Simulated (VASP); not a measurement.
A convergence study with VASP on Sn (diamond): one setting is varied, all else stays as given below, so the limit is that of these other settings. The cell's lengths are 1 % over those of the tabulated start and one atom is moved, so it is off equilibrium.

```yaml
crystal:
  lattice:
    - [0.00000, 3.27694, 3.27694]
    - [3.27694, 0.00000, 3.27694]
    - [3.27694, 3.27694, 0.00000]
  atoms:
    - { symbol: Sn, position: [0.00000, 0.00000, 0.00000] }
    - { symbol: Sn, position: [0.24075, 0.25925, 0.25925] }
```

Level of theory: PBE GGA, VASP's PBE PAW potentials (set 64) (plane waves; VASP). The tightest run used: 1000 eV cut-off, 8×8×8 Γ-centred mesh, Gaussian smearing of 0.050 eV, potentials Sn_d.

The reference is ENCUT = 1000, which took about 9 core-minutes. The timings are rough (shared machines, no repeats); factors under 2 mean little.

Problem. Of the settings ENCUT = 150; ENCUT = 200; ENCUT = 250; ENCUT = 300; ENCUT = 350; ENCUT = 400; ENCUT = 450; ENCUT = 500; ENCUT = 550; ENCUT = 600; ENCUT = 650; ENCUT = 700; ENCUT = 750; ENCUT = 800; ENCUT = 850; ENCUT = 1000, which is the lowest that keeps the difference from the reference in the stress, largest component (GPa) within 0.5 from there on, and what does it cost?

Solution. ENCUT = 250; its cost over the reference is about 1/10.
| setting | difference in the stress, largest component (GPa) | cost over the reference |
|---|---|---|
| ENCUT = 150 | 188.65 | about 1/20 |
| ENCUT = 200 | 14.84 | about 1/9 |
| ENCUT = 250 | 0.19 | about 1/10 |
| ENCUT = 300 | 0.35 | about 1/6 |
| ENCUT = 350 | 0.33 | about 1/6 |
| ENCUT = 400 | 0.06 | about 1/5 |
| ENCUT = 450 | 0.00 | about 1/3 |
| ENCUT = 500 | 0.04 | about 1/2 |
| ENCUT = 550 | 0.04 | about 1/3 |
| ENCUT = 600 | 0.01 | within a factor of 2 |
| ENCUT = 650 | 0.00 | about 1/2 |
| ENCUT = 700 | 0.00 | within a factor of 2 |
| ENCUT = 750 | 0.01 | within a factor of 2 |
| ENCUT = 800 | 0.00 | within a factor of 2 |
| ENCUT = 850 | 0.00 | within a factor of 2 |
| ENCUT = 1000 | 0.00 | reference |

Left out are rungs that failed or repeat a setting and relaxations that didn't move; long series are thinned to 24 rows.

The compound is Sn in the diamond structure, grey tin, stable below 13 °C. The cell was not relaxed at this level, it is distorted from the ideal structure.
